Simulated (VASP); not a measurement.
# How strain moves the gap of PbSe (Clausthalite), part 4 of 5

How do the gap and the pressure of PbSe (Clausthalite) answer to a change of volume or shape? All runs use r2SCAN. Left out of this account: 1 further run (fields: a reference on another mesh). The start is a cell from a database of measured crystal structures.

VASP 6.6.1; r2SCAN; plane waves and PAW (Pb_d, Se).

Still holding for the runs below: Spin-orbit coupling is off here; with elements this heavy it splits and shifts levels by tenths of an eV or more.

So far, least gap on mesh and path (eV): step 2 (bands, cell as listed) 0.579; step 3 (cell volume +4.0 %) 0.707; step 4 (cell volume +8.0 %) 0.817; step 5 (bands, sheared, principal strains -1.6, -0.4, +2.0 %) 0.378.

### Step 6. Bands, volume times 0.96

The cell is compressed evenly, with fractional positions held.

INCAR

```
SYSTEM = PbSe
PREC = Accurate
ENCUT = 400
EDIFF = 1E-06
NELM = 100
ISMEAR = -1
SIGMA = 0.05
LREAL = .FALSE.
ALGO = Normal
METAGGA = R2SCAN
LASPH = .TRUE.
NBANDS = 22
LORBIT = 11
LWAVE = .FALSE.
LCHARG = .FALSE.
KPAR = 2
```

POSCAR

```
PbSe
1.0
    0.0000000000      3.0192847941      3.0192847941
    3.0192847941      0.0000000000      3.0192847941
    3.0192847941      3.0192847941      0.0000000000
Pb Se
1 1
Direct
    0.0000000000      0.0000000000      0.0000000000
    0.5000000000      0.5000000000      0.5000000000
```

KPOINTS

```
Automatic mesh
0
Gamma
7 7 7
0 0 0
```

KPOINTS_OPT

```
Line mode
16
Line-mode
Reciprocal
  0.00000000   0.00000000   0.00000000 GAMMA
  0.50000000   0.00000000   0.50000000 X

  0.50000000   0.00000000   0.50000000 X
  0.50000000   0.25000000   0.75000000 W

  0.50000000   0.25000000   0.75000000 W
  0.37500000   0.37500000   0.75000000 K

  0.37500000   0.37500000   0.75000000 K
  0.00000000   0.00000000   0.00000000 GAMMA

  0.00000000   0.00000000   0.00000000 GAMMA
  0.50000000   0.50000000   0.50000000 L

  0.50000000   0.50000000   0.50000000 L
  0.62500000   0.25000000   0.62500000 U

  0.62500000   0.25000000   0.62500000 U
  0.50000000   0.25000000   0.75000000 W

  0.50000000   0.25000000   0.75000000 W
  0.50000000   0.50000000   0.50000000 L

  0.50000000   0.50000000   0.50000000 L
  0.37500000   0.37500000   0.75000000 K

  0.62500000   0.25000000   0.62500000 U
  0.50000000   0.00000000   0.50000000 X
```

The projector-augmented-wave data sets are Pb_d and Se (PBE family, release 64).

Command:

```sh
> mpirun -np 2 vasp_std
```

The log of the run:

```text
[... set-up lines as in an earlier step ...]
 entering main loop
       N       E                     dE             d eps       ncg     rms          rms(c)
DAV:   1     0.912114921063E+02    0.91211E+02   -0.78843E+03   886   0.792E+02
DAV:   2    -0.647802890502E+02   -0.15599E+03   -0.14753E+03   952   0.252E+02
DAV:   3    -0.763198451882E+02   -0.11540E+02   -0.11456E+02  1128   0.734E+01
DAV:   4    -0.765842026053E+02   -0.26436E+00   -0.26423E+00  1012   0.118E+01
DAV:   5    -0.765943486983E+02   -0.10146E-01   -0.10146E-01  1270   0.226E+00    0.314E+00
DAV:   6    -0.718963629725E+02    0.46980E+01   -0.15079E+00  1082   0.182E+01    0.221E+00
DAV:   7    -0.718790461015E+02    0.17317E-01   -0.20013E-01  1042   0.309E+00    0.121E+00
DAV:   8    -0.718877488412E+02   -0.87027E-02   -0.13213E-02  1114   0.109E+00    0.600E-01
DAV:   9    -0.718912227006E+02   -0.34739E-02   -0.57048E-03   982   0.701E-01    0.183E-01
DAV:  10    -0.718911114160E+02    0.11128E-03   -0.14590E-04  1178   0.119E-01    0.129E-01
DAV:  11    -0.718910823429E+02    0.29073E-04   -0.57768E-04  1220   0.275E-01    0.275E-02
DAV:  12    -0.718910681445E+02    0.14198E-04   -0.41969E-05  1196   0.781E-02    0.107E-02
DAV:  13    -0.718910687134E+02   -0.56890E-06   -0.70473E-06  1244   0.306E-02
   1 F= -.71891069E+02 E0= -.71891067E+02  d E =-.275381E-05
 Start KPOINTS_OPT (optional k-point list driver)
k-point batch [1-20\160]
       N       E                     dE             ncg
DAV:   1     0.894320181628E+03   -0.67564E+04      888
DAV:   2    -0.231190550616E+04   -0.32062E+04      960
DAV:   3    -0.254922602131E+04   -0.23732E+03     1040
DAV:   4    -0.255474465395E+04   -0.55186E+01     1066
DAV:   5    -0.255494479993E+04   -0.20015E+00     1248
DAV:   6    -0.255495208969E+04   -0.72898E-02     1226
DAV:   7    -0.255495213582E+04   -0.46134E-04     1228
DAV:   8    -0.255495213656E+04   -0.74131E-06      884
[...]
k-point batch [141-160\160]
       N       E                     dE             ncg
DAV:   1     0.845526449684E+03   -0.11010E+05      888
DAV:   2    -0.238517460041E+04   -0.32307E+04      944
DAV:   3    -0.263617989514E+04   -0.25101E+03     1144
DAV:   4    -0.264196311765E+04   -0.57832E+01     1062
DAV:   5    -0.264218278498E+04   -0.21967E+00     1244
DAV:   6    -0.264218750733E+04   -0.47223E-02     1176
DAV:   7    -0.264218763713E+04   -0.12981E-03     1256
DAV:   8    -0.264218763798E+04   -0.84504E-06      948
```

The job ended after 2.1 min (2 MPI ranks of Intel Xeon Platinum 8259CL at 2.50GHz (Skylake/Cascade Lake), shared host; peak memory 0.33 GiB).

From OUTCAR (step 6):

```text
   ENCUT  =  400.0 eV  29.40 Ry    5.42 a.u.   6.96  6.96  6.96*2*pi/ulx,y,z

   NELECT =      20.0000    total number of electrons

 E-fermi :   5.7434

 k-point     1 :       0.0000    0.0000    0.0000
  band No.  band energies     occupation
    ...
      6      -9.0833      2.00000
      7      -0.8329      2.00000
      8       3.2083      2.00000
      9       3.2083      2.00000
     10       3.2083      2.00000
     11      10.5743      0.00000
     12      10.5743      0.00000
     13      10.5743      0.00000
     14      12.3043      0.00000
     15      12.3043      0.00000
    ...

  Total        1.3815705      1.3815705      1.3815705      0.0000000      0.0000000      0.0000000
  in kB       40.2106781     40.2106781     40.2106781      0.0000000      0.0000000      0.0000000
  external PRESSURE =      40.2106781 kB  Pullay stress =       0.0000000 kB

 POSITION                                       TOTAL-FORCE (eV/Angst)
 -----------------------------------------------------------------------------------
      0.00000      0.00000      0.00000         0.000000      0.000000      0.000000
      3.01928      3.01928      3.01928         0.000000      0.000000     -0.000000
 -----------------------------------------------------------------------------------
    total drift:                               -0.000000      0.000000      0.000000

  FREE ENERGIE OF THE ION-ELECTRON SYSTEM (eV)
  ---------------------------------------------------
  free  energy   TOTEN  =       -71.8910687134 eV

  energy  without entropy=      -71.8910659596  energy(sigma->0) =      -71.89106734

[... 4 parts as in an earlier step ...]

[... 12 further parts left out ...]
```

Numbers from this step:

```yaml
irreducible_k_points: 20
symmetry_operations: 48
free_energy_toten: -71.8911 eV
fermi_energy: 5.743 eV
pressure: 4.021 GPa
least_gap_on_mesh_and_path: 0.4282 eV
least_direct_gap_on_mesh_and_path: 0.4282 eV
valence_top_at_k: 0.5, 0.5, 0.5
conduction_bottom_at_k: 0.5, 0.5, 0.5
```

Electronic bands along the path, in eV, zero at the valence-band top; v1 is the highest filled band, c1 the lowest empty one:

```
          point     v4     v3     v2     v1    c1    c2    c3    c4
              Γ  -6.33  -2.29  -2.29  -2.29  5.08  5.08  5.08  6.81
0.53 of the way  -7.73  -3.13  -3.13  -2.20  2.93  4.58  5.19  5.19
              X  -7.68  -5.57  -3.72  -3.72  3.79  6.11  6.11  6.62
0.47 of the way  -8.08  -5.38  -4.03  -2.71  4.21  4.35  6.26  6.57
              W  -8.46  -4.77  -4.77  -1.01  2.08  5.27  5.27  8.24
0.47 of the way  -8.47  -5.03  -4.16  -1.58  2.67  4.76  5.69  7.10
              K  -8.49  -5.14  -3.17  -2.69  3.66  4.30  5.88  6.16
0.53 of the way  -8.05  -3.23  -1.75  -0.63  1.59  2.40  4.43  7.41
              Γ  -6.33  -2.29  -2.29  -2.29  5.08  5.08  5.08  6.81
0.53 of the way  -8.07  -2.08  -2.08  -1.08  2.18  2.93  2.93  6.94
              L  -9.38  -1.83  -1.83   0.00  0.43  1.76  1.76  9.10
0.53 of the way  -9.05  -3.76  -2.48  -1.62  2.14  2.85  4.37  7.71
              U  -8.49  -5.14  -3.17  -2.69  3.66  4.30  5.88  6.16
0.53 of the way  -8.47  -5.03  -4.16  -1.58  2.67  4.76  5.69  7.10
              W  -8.46  -4.77  -4.77  -1.01  2.08  5.27  5.27  8.24
0.47 of the way  -8.96  -3.82  -3.43  -1.03  1.59  3.87  4.57  7.97
              L  -9.38  -1.83  -1.83   0.00  0.43  1.76  1.76  9.10
0.53 of the way  -9.05  -3.76  -2.48  -1.62  2.14  2.85  4.37  7.71
              K  -8.49  -5.14  -3.17  -2.69  3.66  4.30  5.88  6.16
      jump to U  -8.49  -5.14  -3.17  -2.69  3.66  4.30  5.88  6.16
0.47 of the way  -7.99  -5.45  -3.56  -3.37  4.00  5.44  5.76  6.38
              X  -7.68  -5.57  -3.72  -3.72  3.79  6.11  6.11  6.62
```

Of the projections kept (Pb, Se), the largest for each band there; the rest of the weight can lie on other orbitals:

```
point       v4       v3       v2       v1       c1       c2       c3       c4
    Γ  Pb 0.68  Se 0.86  Se 0.86  Se 0.86  Pb 0.85  Pb 0.85  Pb 0.85  Se 0.53
    X  Pb 0.92  Se 0.66  Se 0.75  Se 0.75  Pb 0.55  Pb 0.61  Pb 0.61  Se 0.66
    W  Pb 0.94  Se 0.69  Se 0.69  Se 0.80  Pb 0.86  Se 0.70  Se 0.70  Pb 0.73
    K  Pb 0.92  Se 0.67  Se 0.78  Se 0.60  Se 0.55  Pb 0.65  Se 0.67  Pb 0.75
    Γ  Pb 0.68  Se 0.86  Se 0.86  Se 0.86  Pb 0.85  Pb 0.85  Pb 0.85  Se 0.53
    L  Pb 0.87  Se 0.94  Se 0.94  Se 0.59  Pb 0.68  Pb 0.90  Pb 0.90  Se 0.72
```

The electronic bands as a text plot (rows in eV, shown from -8.0 to 6.4 only):

```
    6.1 | +     +++++   +                      +             ++ +
    5.5 |  +  ++  +  +++ ++                   + +++         ++++
    4.9 |+++++ +   + +++   ++   ++++         +   + ++         +
    4.3 |    +++   ++   +    ++++   +          ++   ++     + +
    3.7 |     + +++      +      +   ++      + ++     ++     +++++
    3.1 | +  +      +   +++    +     ++      ++ +         +++
    2.5 |  +         + +  +++ ++       +   +++   +    ++ ++
    1.9 |   +         +    + ++       + +++++     +++  +++ +
    1.3 |                   ++         +   +         ++   +
    0.7 |                               +++            +++
    0.1 |                                **             *
   -0.5 |                    *         **  *           * *
   -1.1 |  **        **    ** **      *          ******   *
   -1.7 | *         *  *    *****   ** **** *   *       ** *
   -2.3 |*** *          ****    *******    ****       ** *****
   -2.9 |   ***    *     **   **             ***     **   * ***
   -3.5 |     *****     *    *              *  *     *     *  ***
   -4.1 |      *   **  *   **                *  *   *
   -4.7 |            **  **                   *  ***        *
   -5.3 |       *****  **                      **            ****
   -5.9 |
   -6.5 |**                      ***
   -7.1 |  *                    *   *
   -7.7 |   ********          **     *                         **
         Γ       X    W  K        Γ      L     U  W     L   K|U X
```

The gap is 0.43 eV, direct at L. That is -0.15 eV from the cell as listed. The pressure is 4.02 GPa.

### Step 7. Bands, volume times 0.92

The cell is scaled evenly once more. A prediction first. A parabola through the 4 pressures of evenly scaled cells so far, P = 1.46 -58.0 t +114 t² GPa with t = ln(V/V₁) and V₁ the volume at scale 1, gives 7.09 GPa at t = -0.0834. A straight line through the gaps, 0.571 +3.30 t eV, gives 0.30 eV.

INCAR is that of step 6.

POSCAR

```
PbSe
1.0
    0.0000000000      2.9767539910      2.9767539910
    2.9767539910      0.0000000000      2.9767539910
    2.9767539910      2.9767539910      0.0000000000
Pb Se
1 1
Direct
    0.0000000000      0.0000000000      0.0000000000
    0.5000000000      0.5000000000      0.5000000000
```

KPOINTS is that of step 6.

KPOINTS_OPT is that of step 6.

Command:

```sh
> mpirun -np 2 vasp_std
```

The log of the run:

```text
[... set-up lines as in an earlier step ...]
 entering main loop
       N       E                     dE             d eps       ncg     rms          rms(c)
DAV:   1     0.930244701308E+02    0.93024E+02   -0.79511E+03   906   0.791E+02
DAV:   2    -0.641935720287E+02   -0.15722E+03   -0.14830E+03   964   0.256E+02
DAV:   3    -0.762032424392E+02   -0.12010E+02   -0.11935E+02  1102   0.763E+01
DAV:   4    -0.764730468055E+02   -0.26980E+00   -0.26970E+00  1024   0.117E+01
DAV:   5    -0.764834579407E+02   -0.10411E-01   -0.10411E-01  1258   0.233E+00    0.331E+00
DAV:   6    -0.718194540367E+02    0.46640E+01   -0.14579E+00  1064   0.184E+01    0.230E+00
DAV:   7    -0.718000189552E+02    0.19435E-01   -0.18912E-01  1030   0.306E+00    0.127E+00
DAV:   8    -0.718074217794E+02   -0.74028E-02   -0.13330E-02  1148   0.109E+00    0.616E-01
DAV:   9    -0.718103614161E+02   -0.29396E-02   -0.44954E-03   964   0.631E-01    0.171E-01
DAV:  10    -0.718102601042E+02    0.10131E-03   -0.12816E-04  1226   0.114E-01    0.117E-01
DAV:  11    -0.718102285449E+02    0.31559E-04   -0.39612E-04  1202   0.235E-01    0.195E-02
DAV:  12    -0.718102235531E+02    0.49918E-05   -0.18627E-05  1208   0.543E-02    0.856E-03
DAV:  13    -0.718102241408E+02   -0.58777E-06   -0.55657E-06  1194   0.305E-02
   1 F= -.71810224E+02 E0= -.71810222E+02  d E =-.505465E-05
 Start KPOINTS_OPT (optional k-point list driver)
k-point batch [1-20\160]
       N       E                     dE             ncg
DAV:   1     0.105910372645E+04   -0.62199E+04      916
DAV:   2    -0.215720334159E+04   -0.32163E+04      960
DAV:   3    -0.238666590531E+04   -0.22946E+03     1058
DAV:   4    -0.239174853172E+04   -0.50826E+01     1034
DAV:   5    -0.239195536789E+04   -0.20684E+00     1258
DAV:   6    -0.239196137825E+04   -0.60104E-02     1222
DAV:   7    -0.239196141789E+04   -0.39631E-04     1212
DAV:   8    -0.239196141826E+04   -0.37726E-06      870
[...]
k-point batch [141-160\160]
       N       E                     dE             ncg
DAV:   1     0.875446385868E+03   -0.11427E+05      904
DAV:   2    -0.223778382410E+04   -0.31132E+04      954
DAV:   3    -0.247821138603E+04   -0.24043E+03     1136
DAV:   4    -0.248400269976E+04   -0.57913E+01     1052
DAV:   5    -0.248422438884E+04   -0.22169E+00     1296
DAV:   6    -0.248423155282E+04   -0.71640E-02     1138
DAV:   7    -0.248423162694E+04   -0.74122E-04     1314
DAV:   8    -0.248423162792E+04   -0.97403E-06      908
```

The job ended after 2.1 min (2 MPI ranks; peak memory 0.33 GiB; 4.2 min of CPU time).

Parts of OUTCAR (step 7):

```text
   ENCUT  =  400.0 eV  29.40 Ry    5.42 a.u.   6.87  6.87  6.87*2*pi/ulx,y,z

   NELECT =      20.0000    total number of electrons

 E-fermi :   6.2877

 k-point     1 :       0.0000    0.0000    0.0000
  band No.  band energies     occupation
    ...
      6      -8.9251      2.00000
      7      -0.1760      2.00000
      8       3.5583      2.00000
      9       3.5583      2.00000
     10       3.5583      2.00000
     11      11.2398      0.00000
     12      11.2398      0.00000
     13      11.2398      0.00000
     14      12.7706      0.00000
     15      12.7706      0.00000
    ...

  Total        2.3656009      2.3656009      2.3656009      0.0000000      0.0000000     -0.0000000
  in kB       71.8444512     71.8444512     71.8444512      0.0000000      0.0000000     -0.0000000
  external PRESSURE =      71.8444512 kB  Pullay stress =       0.0000000 kB

 POSITION                                       TOTAL-FORCE (eV/Angst)
 -----------------------------------------------------------------------------------
      0.00000      0.00000      0.00000         0.000000     -0.000000      0.000000
      2.97675      2.97675      2.97675        -0.000000      0.000000     -0.000000
 -----------------------------------------------------------------------------------
    total drift:                               -0.000000      0.000000      0.000000

  FREE ENERGIE OF THE ION-ELECTRON SYSTEM (eV)
  ---------------------------------------------------
  free  energy   TOTEN  =       -71.8102241408 eV

  energy  without entropy=      -71.8102190862  energy(sigma->0) =      -71.81022161

[... 4 parts as in an earlier step ...]

[... 12 further parts left out ...]
```

This step gave:

| Property | Result |
| --- | --- |
| free energy (TOTEN) | -71.8102 eV |
| Fermi energy | 6.288 eV |
| pressure | 7.184 GPa |
| least gap on mesh and path | 0.2520 eV |
| least direct gap on mesh and path | 0.2520 eV |

The electronic bands at the labelled points (eV, zero at the valence-band top; v1 is the highest filled band, c1 the lowest empty one):

```
          point     v4     v3     v2     v1    c1    c2    c3    c4
              Γ  -6.30  -2.57  -2.57  -2.57  5.11  5.11  5.11  6.64
0.53 of the way  -7.89  -3.46  -3.46  -2.43  2.91  4.34  5.20  5.20
              X  -7.83  -6.03  -4.09  -4.09  3.54  6.22  6.22  6.75
0.47 of the way  -8.29  -5.83  -4.41  -2.98  4.00  4.37  6.34  6.67
              W  -8.71  -5.19  -5.19  -1.15  1.97  5.21  5.21  8.29
0.47 of the way  -8.73  -5.46  -4.54  -1.77  2.60  4.66  5.69  7.12
              K  -8.76  -5.57  -3.50  -2.93  3.59  4.29  5.92  6.08
0.53 of the way  -8.25  -3.56  -1.99  -0.70  1.46  2.26  4.33  7.39
              Γ  -6.30  -2.57  -2.57  -2.57  5.11  5.11  5.11  6.64
0.53 of the way  -8.28  -2.34  -2.34  -1.18  2.09  2.82  2.82  6.82
              L  -9.73  -2.07  -2.07   0.00  0.25  1.59  1.59  9.10
0.47 of the way  -9.46  -3.79  -2.65  -1.57  1.76  2.53  4.00  7.86
              U  -8.76  -5.57  -3.50  -2.93  3.59  4.29  5.92  6.08
0.47 of the way  -8.74  -5.49  -4.41  -1.93  2.75  4.60  5.75  6.93
              W  -8.71  -5.19  -5.19  -1.15  1.97  5.21  5.21  8.29
0.53 of the way  -9.37  -3.90  -3.41  -1.14  1.33  3.39  4.25  7.96
              L  -9.73  -2.07  -2.07   0.00  0.25  1.59  1.59  9.10
0.53 of the way  -9.38  -4.11  -2.77  -1.79  2.06  2.75  4.38  7.61
              K  -8.76  -5.57  -3.50  -2.93  3.59  4.29  5.92  6.08
      jump to U  -8.76  -5.57  -3.50  -2.93  3.59  4.29  5.92  6.08
0.47 of the way  -8.20  -5.90  -3.91  -3.68  3.79  5.51  5.82  6.48
              X  -7.83  -6.03  -4.09  -4.09  3.54  6.22  6.22  6.75
```

Of the projections kept (Pb, Se), the largest for each band there; the rest of the weight can lie on other orbitals:

```
point       v4       v3       v2       v1       c1       c2       c3       c4
    Γ  Pb 0.66  Se 0.86  Se 0.86  Se 0.86  Pb 0.85  Pb 0.85  Pb 0.85  Se 0.53
    X  Pb 0.91  Se 0.65  Se 0.74  Se 0.74  Pb 0.55  Pb 0.61  Pb 0.61  Se 0.67
    W  Pb 0.93  Se 0.68  Se 0.68  Se 0.79  Pb 0.85  Se 0.73  Se 0.73  Pb 0.71
    K  Pb 0.91  Se 0.66  Se 0.77  Se 0.58  Se 0.57  Pb 0.64  Se 0.69  Pb 0.75
    Γ  Pb 0.66  Se 0.86  Se 0.86  Se 0.86  Pb 0.85  Pb 0.85  Pb 0.85  Se 0.53
    L  Pb 0.86  Se 0.93  Se 0.93  Se 0.58  Pb 0.67  Pb 0.90  Pb 0.90  Se 0.71
```

The electronic bands as a text plot (rows in eV, shown from -8.0 to 6.3 only):

```
    6.0 | +    ++++ +  ++                      ++            ++++
    5.4 |+ + +++     ++  ++      ++           +  +++        +  +
    4.8 |++++      + +++   ++   ++ +         +  ++ ++         +
    4.2 |    ++    ++   +    ++++   +       + ++     +     + +
    3.6 | +   +++++     ++      +   ++        ++     ++     +++++
    3.0 |    +      +    ++    +     ++    + +  +         +++
    2.4 |  +         + +   ++ ++       +    ++   +    ++ ++
    1.8 |   +         +    + ++       + +++++     +++  +++ +
    1.2 |                   ++         +   +         ++   +
    0.6 |                               ++             + +
    0.0 |                                *+             +
   -0.6 |                    *         **  *           * *
   -1.2 |  **        **    ** **      *          ******   *
   -1.8 | *            *     *  *   **      *              *
   -2.4 |*   *      *   ***** ****************  *      **** *
   -3.0 | *** *    *      *    **          * ***      *   ****
   -3.5 |    **         **   **             * **     **      ***
   -4.1 |      *****        *                   *   **     *   **
   -4.7 |      *    ** *   *                 *   * **       *
   -5.3 |       *    ******                   *****          *
   -5.9 |        ****                                         ***
   -6.5 |**                      ***
   -7.1 |  *                    *   *
   -7.7 |   **  ***           **     *                          *
         Γ       X    W  K        Γ      L     U  W     L   K|U X
```

The gap is 0.25 eV, direct at L. That is -0.33 eV from the cell as listed. The pressure is 7.18 GPa. The parabola predicted 7.09 GPa, -0.09 GPa off. The line predicted a gap of 0.30 eV, +0.04 eV off.

(Part 4 of 5 ends here.)

[Lines on the potential files, build, host, timing and source positions are cut from VASP's logs without a mark.]

[Logs are printed without paths, hosts, clocks, repeated set-up lines and the standing remarks that a program may print on its own settings, such as how far it seeks lower states.]

[Hosts, paths, dates, database ids (printed as entryN), source tags and the programs' standing remarks are cut or masked in the printed files.]

[A measured line is paired with the nearest computed mode of its activity, which favours agreement.]

[In band tables of VASP the shares of atoms and orbitals are scaled to a sum of 1 inside the atoms' spheres.]
